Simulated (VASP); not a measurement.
Given:

```xyz
8
Lattice="5.5409 0.0000 0.0000 0.0000 3.0817 0.0000 0.0000 0.0000 6.3883" Properties=species:S:1:pos:R:3 pbc="T T T"
Si     1.0177     0.7704     2.8342
Si     4.5232     2.3113     3.5541
Si     1.7528     2.3113     6.0284
Si     3.7881     0.7704     0.3599
Rh     0.0120     0.7704     5.0937
Rh     5.5289     2.3113     1.2946
Rh     2.7585     2.3113     1.8996
Rh     2.7824     0.7704     4.4888
```

Computed with r2SCAN meta-GGA, VASP's PBE PAW potentials (set 64) (plane waves; VASP). Run with 400 eV cut-off, 6×11×6 Γ-centred mesh, tetrahedra with Blöchl corrections, potentials Si Rh_pv.

Give the energies of bands 31 to 44 at the high-symmetry points, in eV from the Fermi level.

| band | Γ | X | S | Y | Z | U | R | T |
|---|---|---|---|---|---|---|---|---|
| 31 | -2.80 | -2.95 | -2.79 | -1.91 | -2.29 | -2.63 | -2.42 | -2.48 |
| 32 | -2.69 | -2.95 | -2.79 | -1.91 | -2.29 | -2.63 | -2.42 | -2.48 |
| 33 | -2.34 | -2.18 | -0.70 | -1.83 | -2.05 | -2.15 | -1.96 | -1.71 |
| 34 | -1.89 | -2.18 | -0.70 | -1.83 | -2.05 | -2.15 | -1.96 | -1.71 |
| 35 | -1.70 | -1.69 | -0.70 | -0.99 | -1.78 | -1.81 | -1.96 | -1.45 |
| 36 | -1.38 | -1.69 | -0.70 | -0.99 | -1.78 | -1.81 | -1.96 | -1.45 |
| 37 | -1.21 | -1.48 | -0.13 | -0.09 | -1.34 | -0.86 | -0.04 | -0.47 |
| 38 | -0.66 | -1.48 | -0.13 | -0.09 | -1.34 | -0.86 | -0.04 | -0.47 |
| 39 | 0.26 | 2.10 | -0.13 | 0.08 | 1.09 | 1.85 | -0.04 | 0.20 |
| 40 | 2.13 | 2.10 | -0.13 | 0.08 | 1.09 | 1.85 | -0.04 | 0.20 |
| 41 | 2.35 | 4.19 | 2.29 | 1.06 | 4.02 | 4.26 | 3.55 | 1.44 |
| 42 | 2.98 | 4.19 | 2.29 | 1.06 | 4.02 | 4.26 | 3.55 | 1.44 |
| 43 | 5.11 | 4.30 | 2.29 | 3.60 | 4.31 | 4.38 | 3.55 | 4.00 |
| 44 | 5.50 | 4.30 | 2.29 | 3.60 | 4.31 | 4.38 | 3.55 | 4.01 |

It has no gap at this level: it comes out as a metal or semimetal.

The structure comes from a computed database's SiRh entry (Pnma); how it stands against other phases isn't given here. It was relaxed first.
